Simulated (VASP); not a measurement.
# Sc12F (a cell with a defect) in VASP: a series of runs

Sc12F (a cell with a defect) is run at these levels: LDA; tasks: single point.

Everything below comes from runs of VASP 6.6.1. Logs are shortened: lines on timing, memory, paths and dates and some standing lists are left out, and cuts for length are marked.

### Step 1. The cell of the first run

The cell holds a defect, 13 atoms: a = 6.620 Å, b = 9.930 Å, c = 5.276 Å, α = 90.00°, β = 90.00°, γ = 120.00°.

### Step 2. Single point, LDA

File INCAR:

```
SYSTEM = Sc12F
PREC = Accurate ; ENCUT = 520
EDIFF = 1E-6 ; ISMEAR = -1
SIGMA = 0.1 ; LREAL = .FALSE.
LASPH = .TRUE. ; NELM = 60
ALGO = Normal ; ISIF = 2
LWAVE = .FALSE. ; LCHARG = .FALSE.
GGA = CA ; NBANDS = 82
```

File KPOINTS:

```
Automatic mesh
0
G
  2 1 2
  0 0 0
```

File POSCAR:

```
Sc12F
1.0
    6.6200000000      0.0000000000      0.0000000000
   -4.9650000000      8.5996320000      0.0000000000
    0.0000000000      0.0000000000      5.2761400000
Sc F
12 1
Direct
    0.0261574166     -0.0029885000     -0.0378117336
    0.1706087614      0.2112648541      0.4204588961
    0.0132258973      0.3427704813     -0.0616928285
    0.1838090881      0.5571633763      0.5218398299
   -0.0148966675      0.6698658733      0.0527089880
    0.2198316386      0.9016083479      0.5217829701
    0.5376122656      0.0054769785      0.0372999958
    0.6751832425      0.2213117957      0.5149218937
    0.5186334666      0.3160832929     -0.0021227640
    0.6933954056      0.5477094834      0.5317523796
    0.4844985096      0.6667029473      0.0013646340
    0.6994863842      0.8898287741      0.4664205271
    0.3110885950      0.7743819736      0.7665262863
```

Potentials or basis: VASP PAW LDA potentials, release 64 (Sc_sv, F).

Command:

```bash
$ cat potpaw_LDA.64/Sc_sv/POTCAR potpaw_LDA.64/F/POTCAR > POTCAR
$ mpirun -np 1 vasp_std > vasp.out
```

OUTCAR:

```text
SYSTEM = Sc12F
   PREC = Accurate
   ENCUT = 520
   EDIFF = 1E-6
   ISMEAR = -1
   LREAL = .FALSE.
   LASPH = .TRUE.
   NELM = 60
   ISIF = 2
   GGA = CA

 ion  position               nearest neighbor table
   1  0.026  0.997  0.962-   6 3.03   2 3.04   5 3.16  12 3.22   9 3.22  12 3.25   7 3.30   7 3.37
                             2 3.40
   2  0.171  0.211  0.420-   9 2.99   1 3.04  12 3.17   3 3.26   6 3.29   8 3.33   8 3.37   1 3.40
                             3 3.41
   3  0.013  0.343  0.938-   4 2.87   8 2.96   9 3.17  11 3.19   2 3.26   7 3.30   5 3.40   2 3.41
[... 15 lines left out ...]
  11  0.484  0.667  0.001-  13 2.29   4 3.06  12 3.13   3 3.19   7 3.21   4 3.24   5 3.31  10 3.33
                             5 3.33  12 3.43
  12  0.699  0.890  0.466-   7 2.97  11 3.13   2 3.17   1 3.22   6 3.25   1 3.25   4 3.37   8 3.38
                            10 3.39   6 3.40  11 3.43
  13  0.311  0.774  0.767-   6 2.10   4 2.28  11 2.29   5 2.40   7 2.47

  LATTYP: Found a simple monoclinic cell.
 ALAT       =     6.6200000000
 B/A-ratio  =     0.7970000000
 C/A-ratio  =     1.3228756170
 COS(beta)  =    -0.1889822420

  Lattice vectors:

 A1 = (   6.6200000000,   0.0000000000,   0.0000000000)
 A2 = (   0.0000000000,   0.0000000000,   5.2761400000)
 A3 = (  -1.6550000000,  -8.5996320000,   0.0000000000)

Analysis of symmetry for initial positions (statically):
=====================================================================
 Subroutine PRICEL returns:
 Original cell was already a primitive cell.

 Routine SETGRP: Setting up the symmetry group for a
 simple monoclinic supercell.

 Subroutine GETGRP returns: Found  1 space group operations
 (whereof  1 operations were pure point group operations)
 out of a pool of  4 trial point group operations.

The static configuration has the point symmetry C_1 .

Analysis of symmetry for dynamics (positions and initial velocities):
=====================================================================
 Subroutine PRICEL returns:
 Original cell was already a primitive cell.

 Routine SETGRP: Setting up the symmetry group for a
 simple monoclinic supercell.

 Subroutine GETGRP returns: Found  1 space group operations
 (whereof  1 operations were pure point group operations)
 out of a pool of  4 trial point group operations.

The dynamic configuration has the point symmetry C_1 .

 Subroutine INISYM returns: Found  1 space group operations
 (whereof  1 operations are pure point group operations),
 and found     1 'primitive' translations

----------------------------------------------------------------------------------------

                                     Primitive cell

  volume of cell :     300.3683

  direct lattice vectors                    reciprocal lattice vectors
     6.620000000  0.000000000  0.000000000     0.151057402  0.087213034  0.000000000
    -4.965000000  8.599632000  0.000000000     0.000000000  0.116284046  0.000000000
     0.000000000  0.000000000  5.276140000     0.000000000  0.000000000  0.189532499

  length of vectors
     6.620000000  9.929999775  5.276140000     0.174426065  0.116284046  0.189532499

  position of ions in fractional coordinates (direct lattice)
     0.026157417  0.997011500  0.962188266
     0.170608761  0.211264854  0.420458896
     0.013225897  0.342770481  0.938307171
     0.183809088  0.557163376  0.521839830
     0.985103333  0.669865873  0.052708988
     0.219831639  0.901608348  0.521782970
     0.537612266  0.005476978  0.037299996
     0.675183242  0.221311796  0.514921894
     0.518633467  0.316083293  0.997877236
     0.693395406  0.547709483  0.531752380
     0.484498510  0.666702947  0.001364634
     0.699486384  0.889828774  0.466420527
     0.311088595  0.774381974  0.766526286

  ion indices of the primitive-cell ions
   primitive index   ion index
                 1           1
                 2           2
                 3           3
                 4           4
                 5           5
                 6           6
                 7           7
                 8           8
                 9           9
                10          10
                11          11
                12          12
                13          13

----------------------------------------------------------------------------------------

 KPOINTS: Automatic mesh

Automatic generation of k-mesh.
 Grid dimensions read from file:
 generate k-points for:    2    1    2

 Generating k-lattice:

  Cartesian coordinates                     Fractional coordinates (reciprocal lattice)
     0.075528701  0.043606517  0.000000000     0.500000000  0.000000000  0.000000000
     0.000000000  0.116284046  0.000000000     0.000000000  1.000000000  0.000000000
     0.000000000  0.000000000  0.094766250     0.000000000  0.000000000  0.500000000

  Length of vectors
     0.087213032  0.116284046  0.094766250

  Shift w.r.t. Gamma in fractional coordinates (k-lattice)
     0.000000000  0.000000000  0.000000000

 Subroutine IBZKPT returns following result:
 ===========================================

 Found      4 irreducible k-points:

 Following reciprocal coordinates:
            Coordinates               Weight
  0.000000  0.000000  0.000000      1.000000
  0.500000  0.000000  0.000000      1.000000
  0.000000  0.000000  0.500000      1.000000
  0.500000  0.000000  0.500000      1.000000
   k-points           NKPTS =      4   k-points in BZ     NKDIM =      4   number of bands    NBANDS=     82
   number of dos      NEDOS =    301   number of ions     NIONS =     13
   total plane-waves  NPLWV = 160000
   dimension x,y,z NGX =    50 NGY =   80 NGZ =   40
   dimension x,y,z NGXF=   100 NGYF=  160 NGZF=   80
   ions per type =              12   1
   NGX,Y,Z   is equivalent  to a cutoff of  12.56, 13.39, 12.60 a.u.
   NGXF,Y,Z  is equivalent  to a cutoff of  25.11, 26.79, 25.21 a.u.
 SYSTEM =  Sc12F
   PREC   = accura    normal or accurate (medium, high low for compatibility)
   ISTART =      0    job   : 0-new  1-cont  2-samecut
   ICHARG =      2    charge: 1-file 2-atom 10-const
   ISPIN  =      1    spin polarized calculation?
   LNONCOLLINEAR =      F non collinear calculations
   LSORBIT =      F    spin-orbit coupling
   LASPH  =      T    aspherical Exc in radial PAW
   ENCUT  =  520.0 eV  38.22 Ry    6.18 a.u.  12.31 18.46  9.81*2*pi/ulx,y,z
   NELM   =     60;   NELMIN=  2; NELMDL= -5     # of ELM steps
   EDIFF  = 0.1E-05   stopping-criterion for ELM
   LREAL  =      F    real-space projection
   EDIFFG = 0.1E-04   stopping-criterion for IOM
   NSW    =      0    number of steps for IOM
   IBRION =     -1    ionic relax: 0-MD 1-quasi-New 2-CG
   NFREE  =      0    steps in history (QN), initial steepest desc. (CG)
   ISIF   =      2    stress and relaxation
   ISYM   =      2    0-nonsym 1-usesym 2-fastsym
   POTIM  = 0.5000    time-step for ionic-motion
   TEBEG  =    0.0;   TEEND  =   0.0 temperature during run
   PSTRESS=    0.0 pullay stress
   NELECT =     139.0000    total number of electrons
   NUPDOWN=      -1.0000    fix difference up-down
   EMIN   =  10.00;   EMAX   =-10.00  energy-range for DOS
   EFERMI =   0.00;   METHOD = LEGACY
   ISMEAR =    -1;   SIGMA  =   0.10  broadening in eV -4-tet -1-fermi 0-gaus
   EFERMI_NEDOS =   21; number of points for ismear=-14 and -15
   IALGO  =     38    algorithm
   IMIX   =      4    mixing-type and parameters
     AMIX     =   0.40;   BMIX     =  1.00
     AMIX_MAG =   1.60;   BMIX_MAG =  1.00
  volume/ion in A,a.u.               =      23.11       155.92
  Fermi-wavevector in a.u.,A,eV,Ry     =   1.266276  2.392915 21.816328  1.603455
  Thomas-Fermi vector in A             =   2.399485
   LORBIT       =      0    0 simple, 1 ext, 2 COOP (PROOUT), +10 PAW based schemes
   GGA     = CA    functional components
   LHFCALC =     F    Hartree Fock is set to
   AEXX    =    0.0000 exact exchange contribution
   IVDW    =     0    specifies the selected vdW correction
   LEPSILON=     F    determine dielectric tensor
   LRPA    =     F    only Hartree local field effects (RPA)
 non-spin polarized calculation
  energy-cutoff  :      520.00
  volume of cell :      300.37
 maximum number of plane-waves:      8104
 NGX is ok and might be reduce to    50
   NGX = 25   NGY = 37   NGZ = 19

 number of electron     139.0000006 magnetization

 Free energy of the ion-electron system (eV)
  ---------------------------------------------------
  ext. energy  EPLUGINS =         0.00000000
  ---------------------------------------------------
  free energy    TOTEN  =       -86.72051610 eV

  energy without entropy =      -85.99028754  energy(sigma->0) =      -86.35540182

 E-fermi :   3.6310     XC(G=0): -10.2113

 val. band max:        3.6202095730   @ k =   0.0000   0.0000   0.0000
 cond. band min:       3.6492059710   @ k =   0.5000   0.0000   0.5000
 fundamental gap:      0.0289963981
 Fermi energy:         3.6310014614

 k-point     1 :       0.0000    0.0000    0.0000
  band No.  band energies     occupation
      1     -45.3191      2.00000
      2     -45.2924      2.00000
      3     -45.2422      2.00000
      4     -45.2330      2.00000
      5     -45.2085      2.00000
      6     -45.2002      2.00000
[... 325 lines left out ...]
     80       4.3452      0.00158
     81       4.4566      0.00052
 [bands above 81 left out]

------------------------ aborting loop because EDIFF is reached ----------------------------------------

  FORCE on cell =-STRESS in cart. coord.  units (eV):
  Direction    XX          YY          ZZ          XY          YZ          ZX
  --------------------------------------------------------------------------------------
  -------------------------------------------------------------------------------------
  Total       -8.3392188     -7.1849005     -8.4877208     -0.1164962     -0.3656129      0.5278166
  in kB      -44.4817416    -38.3245594    -45.2738578     -0.6213957     -1.9501944      2.8153958
  external PRESSURE =     -42.6933862 kB  Pullay stress =       0.0000000 kB

 VOLUME and BASIS-vectors are now :
 -----------------------------------------------------------------------------
  energy-cutoff  :      520.00
  volume of cell :      300.37
      direct lattice vectors                 reciprocal lattice vectors
     6.620000000  0.000000000  0.000000000     0.151057402  0.087213034  0.000000000
    -4.965000000  8.599632000  0.000000000     0.000000000  0.116284046  0.000000000
     0.000000000  0.000000000  5.276140000     0.000000000  0.000000000  0.189532499

 POSITION                                       TOTAL-FORCE (eV/Angst)
 -----------------------------------------------------------------------------------
     -4.77700      8.57393      5.07664        -0.496560      0.222278      0.134869
      0.08050      1.81680      2.21840        -0.178793      0.365915      0.838251
     -1.61430      2.94770      4.95064         0.377742     -0.554920      0.855236
     -1.54950      4.79140      2.75330        -0.094599      0.051284     -0.755948
      3.19550      5.76060      0.27810         0.615998     -0.017066     -0.359430
     -3.02120      7.75350      2.75300        -0.669828     -0.068865     -0.587880
      3.53180      0.04710      0.19680        -0.244599      0.179296     -0.363359
      3.37090      1.90320      2.71680         0.337219     -0.074179     -0.471312
      1.86400      2.71820      5.26494        -0.425681      0.492059     -0.099733
      1.87090      4.71010      2.80560        -0.829971      0.067920     -0.022537
     -0.10280      5.73340      0.00720         0.471238     -0.294998      0.146786
      0.21260      7.65220      2.46090         0.508030     -0.222339      0.377702
     -1.78540      6.65940      4.04430         0.629803     -0.146386      0.307354
 -----------------------------------------------------------------------------------
    total drift:                               -0.000042      0.000344      0.000306

  FREE ENERGIE OF THE ION-ELECTRON SYSTEM (eV)
  ---------------------------------------------------
  free  energy   TOTEN  =       -86.7205160982 eV

  energy  without entropy=      -85.9902875400  energy(sigma->0) =      -86.35540182
```

Wall time 6.9 min (1 thread of AMD EPYC 7R13, shared host); peak memory 0.29 GiB.

What came out:

* Free energy: -86.7205 eV
* Pressure: -4.3 GPa
* Largest force: 1.087 eV/Å

Forces on the atoms (eV/Å):
```
Sc  -0.497  0.222  0.135
Sc  -0.179  0.366  0.838
Sc   0.378 -0.555  0.855
Sc  -0.095  0.051 -0.756
Sc   0.616 -0.017 -0.359
Sc  -0.670 -0.069 -0.588
Sc  -0.245  0.179 -0.363
Sc   0.337 -0.074 -0.471
Sc  -0.426  0.492 -0.100
Sc  -0.830  0.068 -0.023
Sc   0.471 -0.295  0.147
Sc   0.508 -0.222  0.378
F    0.630 -0.146  0.307
```

Stress tensor (GPa, compression positive):
```
-4.45 -0.06  0.28
-0.06 -3.83 -0.20
 0.28 -0.20 -4.53
```

Levels at points of the mesh, in eV from the Fermi level:
```tsv
k point	band 66	band 67	band 68	band 69	band 70	band 71	band 72	band 73
(0.00, 0.00, 0.00)	-0.46	-0.41	-0.39	-0.36	-0.30	-0.24	-0.01	0.16
(0.50, 0.00, 0.00)	-0.46	-0.40	-0.38	-0.29	-0.20	-0.11	0.07	0.14
(0.00, 0.00, 0.50)	-0.06	-0.03	-0.02	0.03	0.13	0.17	0.22	0.32
(0.50, 0.00, 0.50)	-0.13	-0.04	0.02	0.03	0.05	0.18	0.21	0.29
```

Caveat: the k points lie up to 0.73 Å⁻¹ apart; an odd number of electrons without spin polarisation forces a metal; a magnetic or distorted state may lie lower.

[end of part 1 of 2]
